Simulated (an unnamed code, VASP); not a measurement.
## Mo2N in two plane-wave programs

Aim: how closely do two programs agree when they are given the same cell, functional and k mesh? The cell is taken from a series of runs on this material, whose earlier steps may have relaxed, scaled, displaced or heated it; both programs get it as it stands.

Program: the unnamed code. Level of theory: plane waves, with VASP 6.6.1 beside it; PBE. Results are calculated unless marked as measured.

## (1) The starting structure

The cell holds 3 atoms: 1 N and 2 Mo. Its edges and angles: a = 2.801 Å, b = 2.886 Å, c = 28.600 Å, α = 90.0°, β = 90.0°, γ = 119.0°. Vacuum lies along c.

## (2) VASP: zone-centre phonons, PBE

Second derivatives magnify differences that forces hide, and they need a tight electronic threshold.

Lines of VASP's logs that name or quote its potential files are left out.

Input file INCAR:

```
SYSTEM = Mo2N
PREC = Accurate
ENCUT = 600
EDIFF = 1E-08
NELM = 120
ISMEAR = 1
SIGMA = 0.2
LREAL = .FALSE.
ALGO = Normal
GGA = PE
NBANDS = 22
LASPH = .TRUE.
LORBIT = 11
LWAVE = .FALSE.
LCHARG = .FALSE.
ISIF = 2
IBRION = 8
GGA_COMPAT = .FALSE.
NELMDL = -8
KPAR = 2
```

Input file POSCAR:

```
Mo2N
1.0
    2.8011454422      0.0000000000      0.0000000000
   -1.4005727211      2.5228976371      0.0000000000
    0.0000000000      0.0000000000     28.6000000000
N Mo
1 2
Direct
    0.0000000000      0.0000000000      0.3496503497
    0.3238953954      0.6477907908      0.3961527112
    0.6761046046      0.3522092092      0.3031479882
```

Input file KPOINTS:

```
Automatic mesh
0
Gamma
18 18 1
0 0 0
```

PAW data sets: N and Mo_sv (PBE family, release 64).

Launch:

```
> mpirun -np 2 vasp_std
```

Numbers of over 12 decimals in the logs are rounded to 6 here.

The log of the run:

```text
[banner, memory and clock lines left out]
running    2 mpi-ranks, on    1 nodes
 distrk:  each k-point on    1 cores,    2 groups
 distr:  one band on    1 cores,    1 groups

 POSCAR found type information on POSCAR N Mo
 POSCAR found :  2 types and       3 ions
 LDA part: xc-table for (Slater+PW92), standard interpolation
 POSCAR, INCAR and KPOINTS ok, starting setup
 FFT: planning ... GRIDC
 FFT: planning ... GRID_SOFT
 FFT: planning ... GRID
 WAVECAR not read
 entering main loop
       N       E                     dE             d eps       ncg     rms          rms(c)
DAV:   1     0.310582152802E+03    0.31058E+03   -0.19646E+04  5372   0.134E+03
DAV:   2    -0.109628237887E+02   -0.32154E+03   -0.31093E+03  5046   0.353E+02
DAV:   3    -0.310266701723E+02   -0.20064E+02   -0.19105E+02  5118   0.780E+01
DAV:   4    -0.318246265769E+02   -0.79796E+00   -0.76490E+00  5018   0.135E+01
DAV:   5    -0.318504101124E+02   -0.25784E-01   -0.25673E-01  5086   0.204E+00
DAV:   6    -0.318514656661E+02   -0.10556E-02   -0.10550E-02  5340   0.314E-01
DAV:   7    -0.318514807945E+02   -0.15128E-04   -0.15128E-04  5126   0.347E-02
DAV:   8    -0.318514811554E+02   -0.36093E-06   -0.36071E-06  5266   0.493E-03    0.293E+01
DAV:   9    -0.285227205643E+02    0.33288E+01   -0.23107E+01  4696   0.326E+01    0.841E+00
DAV:  10    -0.281619562635E+02    0.36076E+00   -0.35814E+00  4656   0.117E+01    0.664E+00
DAV:  11    -0.280210919728E+02    0.14086E+00   -0.69802E-01  4544   0.624E+00    0.511E-01
DAV:  12    -0.280190111644E+02    0.20808E-02   -0.35611E-02  4628   0.152E+00    0.244E-01
DAV:  13    -0.280183575756E+02    0.65359E-03   -0.18802E-03  5264   0.344E-01    0.835E-02
DAV:  14    -0.280181212218E+02    0.23635E-03   -0.29605E-04  4872   0.115E-01    0.363E-02
[...]
DAV:  22    -0.280183050376E+02   -0.10974E-04   -0.59497E-07  3684   0.187E-03    0.429E-04
DAV:  23    -0.280183100888E+02   -0.50511E-05   -0.18293E-07  3772   0.136E-03    0.252E-04
DAV:  24    -0.280183126382E+02   -0.25495E-05   -0.87440E-08  3520   0.684E-04    0.115E-04
DAV:  25    -0.280183135556E+02   -0.91740E-06   -0.27763E-08  3046   0.358E-04    0.453E-05
DAV:  26    -0.280183137341E+02   -0.17850E-06   -0.36832E-09  2800   0.183E-04    0.184E-05
DAV:  27    -0.280183137813E+02   -0.47171E-07   -0.55646E-10  2616   0.820E-05    0.731E-06
DAV:  28    -0.280183137964E+02   -0.15104E-07   -0.15673E-10  2554   0.494E-05    0.333E-06
DAV:  29    -0.280183137997E+02   -0.32746E-08    0.17715E-10  2290   0.265E-05
   1 F= -.28018314E+02 E0= -.28018019E+02  d E =-.883737E-03
 Linear response reoptimize wavefunctions to high precision
DAV:   1    -0.280183138004E+02   -0.72441E-09    0.23606E-10  2518   0.156E-05
DAV:   2    -0.280183138004E+02   -0.72760E-11    0.25780E-10  2194   0.633E-06
 Linear response DOF=           6
 Linear response progress:
  Degree of freedom:   1/  6
       N       E                     dE             d eps       ncg     rms          rms(c)
RMM:   1    -0.238375424726E+00   -0.23838E+00    0.48519E-02  8481   0.234E+00
RMM:   2    -0.225529588237E+00    0.12846E-01   -0.20765E-02  6363   0.597E-01    0.274E-01
RMM:   3    -0.226791053890E+00   -0.12615E-02   -0.32482E-03  6755   0.204E-01    0.146E-01
RMM:   4    -0.228407441684E+00   -0.16164E-02   -0.69757E-04  6589   0.129E-01    0.271E-02
RMM:   5    -0.228464457850E+00   -0.57016E-04   -0.62178E-05  7577   0.340E-02    0.677E-03
RMM:   6    -0.228411454164E+00    0.53004E-04   -0.54286E-06  7322   0.862E-03    0.216E-03
RMM:   7    -0.228407992642E+00    0.34615E-05   -0.60847E-07  7096   0.278E-03    0.792E-04
RMM:   8    -0.228412538598E+00   -0.45460E-05    0.67248E-08  7797   0.119E-03    0.307E-04
RMM:   9    -0.228415944325E+00   -0.34057E-05   -0.14651E-07  7404   0.455E-04    0.646E-05
RMM:  10    -0.228415261817E+00    0.68251E-06    0.36701E-08  7985   0.142E-04    0.200E-05
RMM:  11    -0.228415228184E+00    0.33633E-07   -0.53026E-09  7693   0.537E-05    0.744E-06
RMM:  12    -0.228415164215E+00    0.63969E-07    0.17251E-10  7451   0.289E-05    0.328E-06
RMM:  13    -0.228415175462E+00   -0.11247E-07    0.14567E-09  6754   0.210E-05    0.113E-06
RMM:  14    -0.228415163420E+00    0.12042E-07    0.62480E-09  6566   0.187E-05    0.819E-07
RMM:  15    -0.228415171060E+00   -0.76406E-08    0.66740E-09  6228   0.169E-05    0.517E-07
[...]
RMM:   6    -0.229035685295E+00    0.23850E-04   -0.53341E-05  7303   0.357E-02    0.580E-03
RMM:   7    -0.229003102882E+00    0.32582E-04   -0.45688E-06  6817   0.807E-03    0.221E-03
RMM:   8    -0.229000888503E+00    0.22144E-05   -0.59266E-07  7322   0.285E-03    0.617E-04
RMM:   9    -0.229002829250E+00   -0.19407E-05   -0.12890E-07  7864   0.887E-04    0.234E-04
RMM:  10    -0.229003747297E+00   -0.91805E-06   -0.21573E-08  7395   0.309E-04    0.651E-05
RMM:  11    -0.229003844548E+00   -0.97251E-07   -0.26479E-08  7487   0.135E-04    0.243E-05
RMM:  12    -0.229003819058E+00    0.25490E-07   -0.40871E-08  7472   0.718E-05    0.123E-05
RMM:  13    -0.229003825636E+00   -0.65781E-08   -0.25958E-08  7210   0.473E-05    0.685E-06
 first order change of Fermi-energy  -0.39056E-02
 force on displaced ion       1 direction 2 :  -0.000  -4.128   0.118
 Linear response progress:
  Degree of freedom:   3/  6
[...]
RMM:   4    -0.531174261710E+00    0.16573E-02   -0.18053E-03 15397   0.231E-01    0.417E-02
RMM:   5    -0.531041298690E+00    0.13296E-03   -0.39998E-04 15631   0.868E-02    0.487E-02
RMM:   6    -0.530982032759E+00    0.59266E-04   -0.14333E-04 14197   0.497E-02    0.755E-03
RMM:   7    -0.531104381531E+00   -0.12235E-03   -0.50397E-05 14749   0.233E-02    0.305E-03
RMM:   8    -0.531176229856E+00   -0.71848E-04   -0.62819E-05 14602   0.109E-02    0.104E-03
RMM:   9    -0.531194157484E+00   -0.17928E-04   -0.85169E-05 16473   0.560E-03    0.282E-04
RMM:  10    -0.531194442274E+00   -0.28479E-06   -0.72401E-05 15518   0.301E-03    0.175E-04
RMM:  11    -0.531196386367E+00   -0.19441E-05   -0.50954E-05 15452   0.202E-03    0.973E-05
RMM:  12    -0.531196907458E+00   -0.52109E-06   -0.32565E-05 15649   0.135E-03    0.253E-05
RMM:  13    -0.531196536188E+00    0.37127E-06   -0.21047E-05 15364   0.858E-04    0.506E-05
RMM:  14    -0.531196885921E+00   -0.34973E-06   -0.14295E-05 15726   0.571E-04    0.561E-05
[...]
RMM:  19    -0.531198559640E+00   -0.10550E-06   -0.15485E-06 16720   0.114E-04    0.155E-05
RMM:  20    -0.531198753876E+00   -0.19424E-06   -0.10860E-06 15113   0.964E-05    0.635E-06
RMM:  21    -0.531198990443E+00   -0.23657E-06   -0.67300E-07 15512   0.842E-05    0.571E-06
RMM:  22    -0.531198999680E+00   -0.92371E-08   -0.44261E-07 17132   0.605E-05    0.520E-06
RMM:  23    -0.531198913187E+00    0.86493E-07   -0.28925E-07 13168   0.532E-05    0.101E-06
RMM:  24    -0.531198913136E+00    0.51410E-10   -0.27989E-07 12175   0.439E-05    0.863E-07
RMM:  25    -0.531198919979E+00   -0.68433E-08   -0.18586E-07  8601   0.399E-05    0.773E-07
RMM:  26    -0.531198923005E+00   -0.30262E-08   -0.14881E-07  7809   0.374E-05    0.893E-07
 first order change of Fermi-energy   0.64587E-02
 force on displaced ion       2 direction 1 :  -3.003   0.020  -0.022
 Linear response progress:
  Degree of freedom:   5/  6
       N       E                     dE             d eps       ncg     rms          rms(c)
RMM:   1    -0.745242186300E+00   -0.74524E+00    0.37088E+00  4198   0.207E+01
RMM:   2    -0.542804312528E+00    0.20244E+00   -0.30434E-01  5808   0.387E+00    0.212E-01
RMM:   3    -0.541399196547E+00    0.14051E-02   -0.11917E-02  7898   0.623E-01    0.122E-01
RMM:   4    -0.540065575775E+00    0.13336E-02   -0.21267E-03  8487   0.234E-01    0.737E-02
RMM:   5    -0.539990305362E+00    0.75270E-04   -0.63141E-04  7654   0.113E-01    0.680E-02
RMM:   6    -0.539844977857E+00    0.14533E-03   -0.14277E-04  7504   0.583E-02    0.645E-03
RMM:   7    -0.539945412786E+00   -0.10043E-03   -0.32689E-05  8596   0.243E-02    0.319E-03
RMM:   8    -0.539980867932E+00   -0.35455E-04   -0.93627E-06  8249   0.849E-03    0.216E-03
RMM:   9    -0.540029167598E+00   -0.48300E-04   -0.11454E-05  7776   0.580E-03    0.522E-04
RMM:  10    -0.540025436332E+00    0.37313E-05   -0.68826E-06  8029   0.289E-03    0.198E-04
RMM:  11    -0.540027973223E+00   -0.25369E-05   -0.41005E-06  9120   0.167E-03    0.964E-05
RMM:  12    -0.540028418772E+00   -0.44555E-06   -0.32196E-06  8368   0.969E-04    0.487E-05
RMM:  13    -0.540028756244E+00   -0.33747E-06   -0.16777E-06  8599   0.636E-04    0.312E-05
RMM:  14    -0.540029446928E+00   -0.69068E-06   -0.13032E-06  8498   0.428E-04    0.164E-05
RMM:  15    -0.540029657015E+00   -0.21009E-06   -0.63138E-07  8998   0.282E-04    0.120E-05
RMM:  16    -0.540030066033E+00   -0.40902E-06   -0.24162E-07  7693   0.208E-04    0.747E-06
RMM:  17    -0.540030038864E+00    0.27169E-07   -0.10742E-07  8936   0.136E-04    0.337E-06
RMM:  18    -0.540030205291E+00   -0.16643E-06   -0.22846E-07  7711   0.104E-04    0.524E-06
RMM:  19    -0.540030111549E+00    0.93742E-07   -0.11528E-07  7422   0.733E-05    0.161E-06
RMM:  20    -0.540030161185E+00   -0.49635E-07   -0.15670E-07  7888   0.568E-05    0.131E-06
RMM:  21    -0.540030153106E+00    0.80790E-08   -0.45280E-08  7439   0.431E-05    0.549E-07
 first order change of Fermi-energy   0.10466E+00
 force on displaced ion       2 direction 2 :  -0.000  -3.104   0.142
 Linear response progress:
  Degree of freedom:   6/  6
       N       E                     dE             d eps       ncg     rms          rms(c)
RMM:   1    -0.102243171398E+01   -0.10224E+01    0.35947E+00  4262   0.207E+01
RMM:   2    -0.814271020503E+00    0.20816E+00   -0.33096E-01  5866   0.387E+00    0.569E-01
RMM:   3    -0.815348198688E+00   -0.10772E-02   -0.77731E-03  7653   0.532E-01    0.362E-01
RMM:   4    -0.824078305579E+00   -0.87301E-02   -0.10911E-02  7157   0.452E-01    0.552E-01
RMM:   5    -0.814682913224E+00    0.93954E-02   -0.42507E-03  6363   0.323E-01    0.310E-02
RMM:   6    -0.814684116812E+00   -0.12036E-05   -0.40624E-04  7926   0.796E-02    0.907E-03
RMM:   7    -0.814699040686E+00   -0.14924E-04   -0.51185E-05  8031   0.266E-02    0.481E-03
RMM:   8    -0.814717633286E+00   -0.18593E-04   -0.14621E-05  8517   0.110E-02    0.249E-03
RMM:   9    -0.814725532806E+00   -0.78995E-05   -0.66877E-06  8277   0.590E-03    0.112E-03
RMM:  10    -0.814721630432E+00    0.39024E-05   -0.31360E-06  7993   0.291E-03    0.283E-04
RMM:  11    -0.814719597312E+00    0.20331E-05   -0.38010E-06  8191   0.150E-03    0.151E-04
RMM:  12    -0.814719511270E+00    0.86042E-07   -0.20754E-06  8113   0.960E-04    0.710E-05
RMM:  13    -0.814719556510E+00   -0.45240E-07   -0.19011E-06  8271   0.610E-04    0.467E-05
RMM:  14    -0.814719778921E+00   -0.22241E-06   -0.12890E-06  8176   0.444E-04    0.308E-05
RMM:  15    -0.814719810416E+00   -0.31495E-07   -0.99847E-07  8558   0.303E-04    0.131E-05
RMM:  16    -0.814719847339E+00   -0.36923E-07   -0.63184E-07  8184   0.219E-04    0.935E-06
RMM:  17    -0.814719881381E+00   -0.34043E-07   -0.51534E-07  8394   0.138E-04    0.610E-06
RMM:  18    -0.814719947538E+00   -0.66157E-07   -0.29981E-07  8214   0.112E-04    0.395E-06
RMM:  19    -0.814719998405E+00   -0.50866E-07   -0.24082E-07  7902   0.931E-05    0.185E-06
RMM:  20    -0.814720019847E+00   -0.21442E-07   -0.15209E-07  7382   0.661E-05    0.114E-06
RMM:  21    -0.814720039010E+00   -0.19163E-07   -0.12163E-07  7731   0.506E-05    0.957E-07
RMM:  22    -0.814720055578E+00   -0.16569E-07   -0.86664E-08  7050   0.453E-05    0.545E-07
RMM:  23    -0.814720059702E+00   -0.41240E-08   -0.74812E-08  6725   0.384E-05    0.563E-07
 first order change of Fermi-energy  -0.26344E+00
 force on displaced ion       2 direction 3 :   0.000   0.157 -11.568
 Linear response finished
```

Parts of OUTCAR (step 2):

```text
ion  position               nearest neighbor table
   1  0.000  0.000  0.350-   3 2.11   2 2.11   3 2.13   3 2.13   2 2.13   2 2.13
   2  0.324  0.648  0.396-   1 2.11   1 2.13   1 2.13   3 3.10   3 3.10   3 3.20
   3  0.676  0.352  0.303-   1 2.11   1 2.13   1 2.13   2 3.10   2 3.10   2 3.20

  LATTYP: Found a base centered orthorhombic cell.
 ALAT       =     2.8011454422
 B/A-ratio  =     1.8013328398
 C/A-ratio  =    10.2101088966

 Subroutine GETGRP returns: Found  4 space group operations
 (whereof  2 operations were pure point group operations)

The static configuration has the point symmetry C_1h.
 The point group associated with its full space group is C_2h.

 Found     91 irreducible k-points:

   k-points           NKPTS =     91   k-points in BZ     NKDIM =     91   number of bands    NBANDS=     22

   dimension x,y,z NGX =    24 NGY =   24 NGZ =  240
   dimension x,y,z NGXF=    48 NGYF=   48 NGZF=  480

   ENCUT  =  600.0 eV  44.10 Ry    6.64 a.u.   5.59  5.76 57.12*2*pi/ulx,y,z

   NELECT =      33.0000    total number of electrons

 k-points in reciprocal lattice and weights: Automatic mesh
   0.00000000  0.00000000  0.00000000       0.003
   0.05555556 -0.00000000  0.00000000       0.012
   0.11111111 -0.00000000  0.00000000       0.012
   0.16666667  0.00000000  0.00000000       0.012
   0.22222222 -0.00000000  0.00000000       0.012
   0.27777778  0.00000000  0.00000000       0.012
   0.33333333 -0.00000000  0.00000000       0.012
   0.38888889 -0.00000000  0.00000000       0.012
   0.44444444 -0.00000000  0.00000000       0.012
[...]
0.11111111  0.44444444  0.00000000       0.006
   0.00000000  0.50000000  0.00000000       0.003

 average (electrostatic) potential at core
       1 -72.5585       2 -83.9970       3 -83.9970

  Total       -0.8304273     -1.0015606      0.0582858      0.0000000      0.0000914      0.0000000
  in kB       -6.5828037     -7.9393783      0.4620318      0.0000000      0.0007246      0.0000000
  external PRESSURE =      -4.6867167 kB  Pullay stress =       0.0000000 kB

  energy-cutoff  :      600.00
  volume of cell :      202.12
      direct lattice vectors                 reciprocal lattice vectors
     2.801145442  0.000000000  0.000000000     0.356996815  0.198184814  0.000000000
    -1.400572721  2.522897637  0.000000000     0.000000000  0.396369629  0.000000000
     0.000000000  0.000000000 28.600000000     0.000000000  0.000000000  0.034965035

 POSITION                                       TOTAL-FORCE (eV/Angst)
 -----------------------------------------------------------------------------------
      0.00000      0.00000     10.00000         0.000000      0.000000      0.000000
      0.00000      1.63431     11.32997         0.000000      0.000002      0.045059
      1.40057      0.88859      8.67003        -0.000000     -0.000002     -0.045059
 -----------------------------------------------------------------------------------
    total drift:                               -0.000000     -0.000002      0.000031

 Eigenvectors and eigenvalues of the dynamical matrix
 ----------------------------------------------------

   1 f  =   18.275074 THz   114.825674 2PiTHz  609.590840 cm-1    75.579598 meV
             X         Y         Z           dx          dy          dz
      0.000000  0.000000 10.000000    -0.000000   -0.008324    0.965306
      0.000000  1.634310 11.329968    -0.000000    0.001443   -0.184541
      1.400573  0.888588  8.670032     0.000000    0.001443   -0.184541

   2 f  =    8.790277 THz    55.230937 2PiTHz  293.212065 cm-1    36.353646 meV
             X         Y         Z           dx          dy          dz
      0.000000  0.000000 10.000000    -0.000000   -0.965569   -0.008297
      0.000000  1.634310 11.329968    -0.000000    0.183853    0.001514
      1.400573  0.888588  8.670032     0.000000    0.183853    0.001514

   3 f  =    6.017232 THz    37.807385 2PiTHz  200.713263 cm-1    24.885262 meV
             X         Y         Z           dx          dy          dz
      0.000000  0.000000 10.000000     0.000000   -0.000000   -0.000000
      0.000000  1.634310 11.329968     0.000000   -0.017277    0.706896
      1.400573  0.888588  8.670032    -0.000000    0.017277   -0.706896

   4 f  =    3.880125 THz    24.379546 2PiTHz  129.427046 cm-1    16.046901 meV
             X         Y         Z           dx          dy          dz
      0.000000  0.000000 10.000000     0.000000   -0.000000   -0.000000
      0.000000  1.634310 11.329968     0.707107   -0.000000    0.000000
      1.400573  0.888588  8.670032    -0.707107    0.000000    0.000000

   5 f  =    3.251738 THz    20.431271 2PiTHz  108.466297 cm-1    13.448101 meV
             X         Y         Z           dx          dy          dz
      0.000000  0.000000 10.000000    -0.000000   -0.000000   -0.000000
      0.000000  1.634310 11.329968     0.000000    0.706896    0.017277
      1.400573  0.888588  8.670032    -0.000000   -0.706896   -0.017277

   6 f  =    1.828675 THz    11.489906 2PiTHz   60.998045 cm-1     7.562790 meV
             X         Y         Z           dx          dy          dz
      0.000000  0.000000 10.000000     0.963062    0.000000    0.000000
      0.000000  1.634310 11.329968    -0.190409    0.000000    0.000000
      1.400573  0.888588  8.670032    -0.190409    0.000000    0.000000

   7 f/i=    0.002958 THz     0.018585 2PiTHz    0.098665 cm-1     0.012233 meV
             X         Y         Z           dx          dy          dz
      0.000000  0.000000 10.000000     0.000000    0.094323   -0.243178
      0.000000  1.634310 11.329968     0.000000    0.247439   -0.636206
      1.400573  0.888588  8.670032     0.000000    0.247439   -0.636206

   8 f/i=    0.008341 THz     0.052406 2PiTHz    0.278216 cm-1     0.034494 meV
             X         Y         Z           dx          dy          dz
      0.000000  0.000000 10.000000    -0.000000    0.242303    0.094763
      0.000000  1.634310 11.329968    -0.000000    0.636372    0.247355
      1.400573  0.888588  8.670032    -0.000000    0.636372    0.247355

   9 f/i=    0.016121 THz     0.101290 2PiTHz    0.537734 cm-1     0.066670 meV
             X         Y         Z           dx          dy          dz
      0.000000  0.000000 10.000000     0.269278    0.000000    0.000000
      0.000000  1.634310 11.329968     0.680988    0.000000    0.000000
      1.400573  0.888588  8.670032     0.680988    0.000000    0.000000

 ELASTIC MODULI CONTR FROM IONIC RELAXATION (kBar)
 Direction    XX          YY          ZZ          XY          YZ          ZX
 --------------------------------------------------------------------------------
 XX        -378.5650   -225.8593   -348.1439      0.0000     51.0352     -0.0000
 YY        -225.8593   -423.6978   -355.5077      0.0000    -49.4147     -0.0000
 ZZ        -348.1439   -355.5077   -395.7675      0.0000      6.0833     -0.0000
 XY           0.0000      0.0000      0.0000    -16.7574     -0.0000     44.0953
 YZ          51.0352    -49.4147      6.0833     -0.0000    -28.9540      0.0000
 ZX          -0.0000     -0.0000     -0.0000     44.0953      0.0000   -116.0321
 --------------------------------------------------------------------------------
```

(Continued in part 2 of 2.)

[Lines on the potential files, build, host, timing and source positions are cut from VASP's logs without a mark.]

[Logs are printed without paths, hosts, clocks, repeated set-up lines and the standing remarks that a program may print on its own settings, such as how far it seeks lower states.]

[Hosts, paths, dates, database ids (printed as entryN), source tags and the programs' standing remarks are cut or masked in the printed files.]

[VASP runs that did not converge can be left out without a line of their own.]
